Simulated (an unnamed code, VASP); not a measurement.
# AlN: VASP beside the unnamed code

Wanted: the spread between two codes on one cell, functional and k mesh. The cell is generated by rule, not measured, and may not be a known phase. Of the first pair: The structure shown is the start of the unnamed-code relaxation below; VASP solves that cell, so the two are compared at the walk's first step.

Calculated with the unnamed code; plane waves, with VASP 6.6.1 beside it; LDA.

### Step 1. Starting point

It takes space group R3m (No. 160, trigonal). The conventional cell has a = 3.217 Å, b = 3.217 Å, c = 7.440 Å, α = 90.00°, β = 90.00°, γ = 120.00°. Nearest to Al lie 4 N at 1.86 to 1.96 Å. N has 4 Al at 1.86 to 1.96 Å nearest. Farther neighbours and most contacts between anions are not listed.

Coordinates:

```cif
data_structure
_symmetry_space_group_name_H-M 'P 1'
_symmetry_Int_Tables_number 1
_cell_length_a 3.2170
_cell_length_b 3.2170
_cell_length_c 7.4397
_cell_angle_alpha 90.000
_cell_angle_beta 90.000
_cell_angle_gamma 120.000
_cell_volume 66.68
loop_
_atom_site_label
_atom_site_type_symbol
_atom_site_fract_x
_atom_site_fract_y
_atom_site_fract_z
_atom_site_occupancy
Al1 Al 0.00000 0.00000 0.00000 1
Al2 Al 0.33333 0.66667 0.33333 1
Al3 Al 0.66667 0.33333 0.66667 1
N4 N 0.00000 0.00000 0.25000 1
N5 N 0.33333 0.66667 0.58333 1
N6 N 0.66667 0.33333 0.91667 1
```

### Step 2. The unnamed code: relaxation, LDA

The unnamed code runs on its default PAW (the set named soft_2) files.

The two programs are compared at the cell with which this relaxation starts, whose forces are those of its first step.

input.yaml

```yaml
crystal:
  lattice:
    - [3.217, 0.0, 0.0]
    - [-1.6085, 2.786003724, 0.0]
    - [0.0, 0.0, 7.4397340888]
  atoms:
    - { symbol: Al, position: [0.0, 0.0, 0.0] }
    - { symbol: "N", position: [0.0, 0.0, 0.25] }
    - { symbol: Al, position: [0.3333333333, 0.6666666667, 0.3333333333] }
    - { symbol: "N", position: [0.3333333333, 0.6666666667, 0.5833333333] }
    - { symbol: Al, position: [0.6666666667, 0.3333333333, 0.6666666667] }
    - { symbol: "N", position: [0.6666666667, 0.3333333333, 0.9166666667] }
kpoints:
  mp_grid: { grid: [8, 8, 4] }
scf:
  occupations: { method: fixed }
  max_iter: 120
hamiltonian:
  xc: lda
output: {}
relax:
  f_tol: 0.01
  max_steps: 40
  cell: { fix: [a, b, angles] }
```

Run with:

```console
$ dft run input.yaml --threads 4 --pin off --max-ram 10240MiB --backend cpu --events-out ev --progress --plain --runs-dir out
```

Numbers of over 12 decimals in the logs are rounded to 6 here.

The log of the run:

```text
Engine: dft, x86_64-unknown-linux-gnu
Pseudopotentials: kind: paw
Pseudopotential: Al, paw, valence charge 3, recommended cutoff 420 eV (normal), Al.paw
Pseudopotential: N, paw, valence charge 5, recommended cutoff 420 eV (normal), N.paw
Functional definition: SPW92
  exchange = slater_x
  correlation = pw_c
Crystal: 6 atoms, lattice volume = 66.679 Å³
Basis set: ecut = 420 eV, 1345 PW (Γ)
Bands: 18, of which v1, the nominal top of the filled ones, is band 12 counted from 1 (11 counted from 0)
Symmetry: 18 space group operations
Space group: R3m (ITA 160), of the structure as read, at distance tolerance 4.1e-5 Å
k-points: 35 of 256 (time reversal used)
Non-local potential: Al, projectors of the file, l = 0: 2, l = 1: 2, l = 2: 1
Non-local potential: N, projectors of the file, l = 0: 2, l = 1: 2, l = 2: 1
PAW form: soft (Blöchl's): semilocal exchange-correlation on the pseudo side does not see the compensation charge
PAW frozen core: Al, regenerated for the run's functional, and the local potential with it (the file was generated under x = pbe(κ = 0.804, μ = 0.219515), c = pbe(β = 0.066725))
PAW frozen core: N, regenerated for the run's functional, and the local potential with it (the file was generated under x = pbe(κ = 0.804, μ = 0.219515), c = pbe(β = 0.066725))
PAW one-centre angular grid: Al, 110 points (default); XC on 64 Gauss nodes
PAW one-centre angular grid: N, 110 points (default); XC on 64 Gauss nodes
Initial density: superposition of atomic densities (neutral atoms: chi_scale 0, normalization atom), corrected by the library's trained network
Initial wavefunctions: pseudopotential atomic-orbital guess
Functional: x = slater, c = lda
SCF iter   1: F=—  HF=-2669.020300 eV  |F-HF|=—  |Δ(HF+E_count)|=         —  Δρ=8.73e-3  dr2=5.99e-2  ethr=1.77e-3  ⟨swp⟩=4.7  Hψ=3010  notcnv=0  defer=130
preconditioner: auto → none  [insulator: Δε(μ)=2.884 eV  Ē_g=12.429 eV  n_scr=10 (ndim 8)  ℏωp=22.3 eV  f_vac=0.000  ε∞_Penn≈4.2]
SCF iter   2: F=—  HF=-2669.006149 eV  |F-HF|=—  |Δ(HF+E_count)|=   1.42e-2  Δρ=5.17e-3  dr2=1.11e-2  ethr=2.50e-4  ⟨swp⟩=2.4  Hψ=1314  notcnv=0  defer=135
SCF iter   3: F=—  HF=-2669.002746 eV  |F-HF|=—  |Δ(HF+E_count)|=   3.40e-3  Δρ=1.44e-3  dr2=5.74e-4  ethr=4.61e-5  ⟨swp⟩=2.0  Hψ=982  notcnv=0  defer=100
automatic band count: iteration 3 solves 17 bands in place of 18: the levels show a gap, and the empty bands left out lie too high to hold charge; the band table lists the bands solved (type scf.n_extra_bands for more)
SCF iter   4: F=—  HF=-2669.002489 eV  |F-HF|=—  |Δ(HF+E_count)|=   2.57e-4  Δρ=1.23e-4  dr2=3.43e-6  ethr=2.39e-6  ⟨swp⟩=2.4  Hψ=1006  notcnv=0  defer=100
SCF iter   5: F=—  HF=-2669.002487 eV  |F-HF|=—  |Δ(HF+E_count)|=   2.14e-6  Δρ=8.92e-6  dr2=2.59e-8  ethr=1.43e-8  ⟨swp⟩=2.1  Hψ=993  notcnv=0  defer=26
SCF iter   6: F=-2669.002487 eV  HF=-2669.002487 eV  |F-HF|=2.79e-10  |Δ(HF+E_count)|=   2.36e-9  Δρ=1.33e-6  dr2=5.97e-10  ethr=1.08e-10  ⟨swp⟩=1.4  Hψ=1728  notcnv=0
SCF 1 converged in 6 iterations: F = -2669.002487 eV  dr2 = 5.97e-10
  greatest PAW one-centre occupation: 0.778 electrons in one spin orbital (limit 2), on the N atom at site 5 (counted from 0), in its partial waves of l = 0
relax step   1: F+E_penalty+E_count = -2669.00248708 eV  Δ(F+E_penalty+E_count) = +0.000e0 eV  max|allowed force component| = 4.907e-1 eV/Å  Δτ_max = 0.0000 Å  P = -13.942 GPa  Ω = 66.679 Å³  fix = [a, b, alpha, beta, gamma]  reactions: a -21.290, b -21.290 GPa  (6 SCF iters, dr2 threshold 1.00e-7 eV, accepted)
[...]
relax step   4: F+E_penalty+E_count = -2669.03118536 eV  Δ(F+E_penalty+E_count) = -1.912e-3 eV  max|allowed force component| = 7.538e-4 eV/Å  Δτ_max = 0.0010 Å  P = -13.610 GPa  Ω = 66.279 Å³  energy of the carried Pulay correction = +1.549e-3 eV  fix = [a, b, alpha, beta, gamma]  reactions: a -20.407, b -20.407 GPa  (5 SCF iters, dr2 threshold 6.00e-7 eV, accepted)
[...]
relax step   5: F+E_penalty+E_count = -2669.02971282 eV  Δ(F+E_penalty+E_count) = +1.473e-3 eV  max|allowed force component| = 6.535e-4 eV/Å  Δτ_max = 0.0000 Å  P = -13.643 GPa  Ω = 66.279 Å³  fix = [a, b, alpha, beta, gamma]  reactions: a -20.431, b -20.431 GPa  stress off target by 6.65e-2 GPa on what of the cell is left free  SCF on the basis re-selected at this cell (its energy is not comparable with the rows above)  (5 SCF iters)
[...]
relax step   6: F+E_penalty+E_count = -2669.02976198 eV  Δ(F+E_penalty+E_count) = -4.916e-5 eV  max|allowed force component| = 5.827e-5 eV/Å  Δτ_max = 0.0001 Å  P = -13.615 GPa  Ω = 66.268 Å³  energy of the carried Pulay correction = +4.642e-5 eV  fix = [a, b, alpha, beta, gamma]  reactions: a -20.421, b -20.421 GPa  (4 SCF iters, dr2 threshold 1.11e-8 eV, accepted)
[...]
relax step   7: F+E_penalty+E_count = -2669.02967989 eV  Δ(F+E_penalty+E_count) = +8.209e-5 eV  max|allowed force component| = 7.929e-5 eV/Å  Δτ_max = 0.0000 Å  P = -13.616 GPa  Ω = 66.268 Å³  fix = [a, b, alpha, beta, gamma]  reactions: a -20.422, b -20.422 GPa  stress off target by 5.45e-3 GPa on what of the cell is left free  SCF on the basis re-selected at this cell (its energy is not comparable with the rows above)  (4 SCF iters)
basis re-selected at this cell: Δ(F+E_penalty+E_count) = +8.209e-5 eV, ΔP = -0.001 GPa vs the last step (what re-selecting the basis moved, of the pressure what is left beyond the Pulay correction that the steps carried, after the strain that the cell walked since its last selection, with what the two solves' SCF thresholds leave and, on support functions, any second-order correction that the steps lacked; it is no m [...]
SCF converged after 4 iterations
Free energy (F): -2669.029680 eV
Harris-Foulkes:  -2669.029680 eV  (|F-HF|=9.09e-13)
Internal energy: -2669.029680 eV  (E = F + TS)
E sigma→0 (E₀):  -2669.029680 eV
Fermi energy:    6.388884 eV
--- Per-component energies (eV) ---
  E_band       = 28.589027
  E_kinetic    = 468.676274
  E_local      = -686.213428  (includes V_loc(G=0)·N_el)
  E_nonlocal   = 170.902328
  E_hartree    = 233.673882
  E_xc         = -299.210373
  E_vxc        = -319.528119  (∫ρ·V_xc dr)
  E_paw        = -1684.624451  (= ΣΔE_a)
  E_vpaw       = -72.596080  (= ΣTr[D̂ρ^β])
  E_aug_tail   = 0.000274  (compensation charges beyond the density's cutoff)
  E_ewald      = -872.641469
  E_core_change = 0.407282  (= ΣΔE_core)
  E_smearing   = -0.000000  (= −TS)
  E_closure    = -0.000000  (closes the sum)
  Σ components = -2669.029680   (vs F -2669.029680, Δ=0.00e0)
--- Forces (eV/Å), atoms counted from 1 ---
  atom   1  Al     0.00000000    -0.00000000    -0.00007936
  atom   2  N     -0.00000000     0.00000000     0.00007923
  atom   3  Al     0.00000000    -0.00000000    -0.00007936
  atom   4  N     -0.00000000     0.00000000     0.00007923
  atom   5  Al    -0.00000000    -0.00000000    -0.00007936
  atom   6  N     -0.00000000     0.00000000     0.00007923
  max |Σ_I F_I| component: 4.06e-7 eV/Å
--- Stress (GPa, compression-positive) ---
      -20.421621      -0.000000      -0.000000
       -0.000000     -20.421621       0.000000
       -0.000000       0.000000      -0.005454
  P = ⅓ Tr σ = -13.6162 GPa (-136.162 kbar)
--- Relaxed structure (5 steps of the walk, 5 accepted, 2 SCFs on fresh bases) ---
  F+E_penalty+E_count = -2669.02967989 eV   max|allowed force component| = 7.929e-5 eV/Å   (the final SCF, on the basis selected at the relaxed cell)
  cell:  # Å, volume = 66.2677 Å³
    - [3.217000, 0, 0]
    - [-1.608500, 2.786004, 0]
    - [0, 0, 7.393826]
  atoms:
    - { symbol: Al, position: [-7.799975063137767e-19, 0, -0.00263092] }
    - { symbol: N, position: [7.799975063137767e-19, 0, 0.252631] }
    - { symbol: Al, position: [0.333333, 0.666667, 0.330702] }
    - { symbol: N, position: [0.333333, 0.666667, 0.585964] }
    - { symbol: Al, position: [0.666667, 0.333333, 0.664036] }
    - { symbol: N, position: [0.666667, 0.333333, 0.919298] }
```

Run time: 4.5 s. Hardware: 4 threads of AMD EPYC 7R43 (Zen 3), shared host; peak memory 0.44 GiB.

Reading the cycles: dr2 is the Hartree energy of the density residual (eV), the measure of convergence; HF is the Harris–Foulkes estimate of the energy, which meets the free energy F at convergence.

### Step 3. VASP: single point, LDA, start cell, pair 1

The same cell, functional (in two slightly different forms) and mesh now go to VASP, with its own data sets.

Lines of VASP's logs that name or quote its potential files are left out.

INCAR

```
SYSTEM = AlN
PREC = Accurate
ENCUT = 520
EDIFF = 1E-06
NELM = 120
ISMEAR = 0
SIGMA = 0.01
LREAL = .FALSE.
ALGO = Normal
GGA = PW92
NBANDS = 18
LORBIT = 11
LWAVE = .FALSE.
LCHARG = .FALSE.
ISIF = 2
LASPH = .TRUE.
GGA_COMPAT = .FALSE.
EFERMI = MIDGAP
KPAR = 2
```

POSCAR

```
AlN
1.0
    3.2170000000      0.0000000000      0.0000000000
   -1.6085000000      2.7860040000      0.0000000000
    0.0000000000      0.0000000000      7.4397340000
Al N
3 3
Direct
    1.0000000000      1.0000000000      0.0000000000
    0.3333333333      0.6666666667      0.3333333333
    0.6666666667      0.3333333333      0.6666666667
    1.0000000000      1.0000000000      0.2500000224
    0.3333333333      0.6666666667      0.5833333557
    0.6666666667      0.3333333333      0.9166666891
```

KPOINTS

```
Automatic mesh
0
Gamma
8 8 4
0 0 0
```

PAW data sets: Al and N (LDA family, release 64).

Run with:

```console
$ mpirun -np 2 vasp_std
```

The log of the run:

```text
[banner, memory and clock lines left out]
running    2 mpi-ranks, on    1 nodes
 distrk:  each k-point on    1 cores,    2 groups
 distr:  one band on    1 cores,    1 groups

 POSCAR found type information on POSCAR AlN
 POSCAR found :  2 types and       6 ions
|                                                                             |
|               ----> ADVICE to this user running VASP <----                  |
|                                                                             |
|     You enforced a specific xc type in the INCAR file but a different       |
|     [... a line on the potential file left out ...]
|     I HOPE YOU KNOW WHAT YOU ARE DOING!                                     |
|                                                                             |

 LDA part: xc-table for (Slater(with rela. corr.)+PW92), standard interpolation
 POSCAR, INCAR and KPOINTS ok, starting setup
 FFT: planning ... GRIDC
 FFT: planning ... GRID_SOFT
 FFT: planning ... GRID
 WAVECAR not read
 entering main loop
       N       E                     dE             d eps       ncg     rms          rms(c)
DAV:   1     0.772108472862E+02    0.77211E+02   -0.11193E+04  1260   0.116E+03
DAV:   2    -0.496914992967E+02   -0.12690E+03   -0.12263E+03  1610   0.224E+02
DAV:   3    -0.560108373622E+02   -0.63193E+01   -0.63034E+01  1672   0.552E+01
DAV:   4    -0.560496985348E+02   -0.38861E-01   -0.38843E-01  1714   0.484E+00
DAV:   5    -0.560500737512E+02   -0.37522E-03   -0.37515E-03  1680   0.440E-01    0.146E+01
DAV:   6    -0.489149148816E+02    0.71352E+01   -0.30378E+01  1452   0.316E+01    0.528E+00
DAV:   7    -0.488272662384E+02    0.87649E-01   -0.71336E-01  1478   0.531E+00    0.332E+00
DAV:   8    -0.487392801207E+02    0.87986E-01   -0.12371E-01  1434   0.294E+00    0.444E-01
DAV:   9    -0.487335468757E+02    0.57332E-02   -0.16709E-02  1598   0.717E-01    0.252E-01
DAV:  10    -0.487337191598E+02   -0.17228E-03   -0.12283E-03  1538   0.226E-01    0.126E-01
DAV:  11    -0.487336342631E+02    0.84897E-04   -0.26404E-04  1408   0.113E-01    0.195E-02
DAV:  12    -0.487336345200E+02   -0.25689E-06   -0.85847E-06  1702   0.199E-02
   1 F= -.48733635E+02 E0= -.48733635E+02  d E =0.000000E+00
```

Hardware: 2 MPI ranks of Intel Xeon Platinum 8375C at 2.90GHz (Ice Lake), shared host.

(Continued in part 2 of 2.)

[Lines on the potential files, build, host, timing and source positions are cut from VASP's logs without a mark.]

[Logs are printed without paths, hosts, clocks, repeated set-up lines and the standing remarks that a program may print on its own settings, such as how far it seeks lower states.]

[Hosts, paths, dates, database ids (printed as entryN), source tags and the programs' standing remarks are cut or masked in the printed files.]

[VASP runs that did not converge can be left out without a line of their own.]
